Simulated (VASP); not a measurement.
```
TlBr
1.0
    4.05649     0.00000     0.00000
    0.00000     4.05649     0.00000
    0.00000     0.00000     4.05649
Tl Br
1 1
Cartesian
  0.00000   0.00000   0.00000
  2.02824   2.02824   2.02824
```

Method: SCAN meta-GGA, VASP's PBE PAW potentials (set 64) (plane waves; VASP). Run with 520 eV cut-off, 7×7×7 Γ-centred mesh, Gaussian smearing of 0.050 eV, potentials Tl_d Br.

### Question
Give the stress tensor in GPa (positive for a compressed cell).

### Answer

```
-1.31   0.00   0.00
 0.00  -1.31   0.00
 0.00   0.00  -1.31
```
The pressure is its mean diagonal, -1.31 GPa.

The compound is TlBr in the CsCl type structure. This cell is one point of a volume scan, at 1.06 of the reference volume.
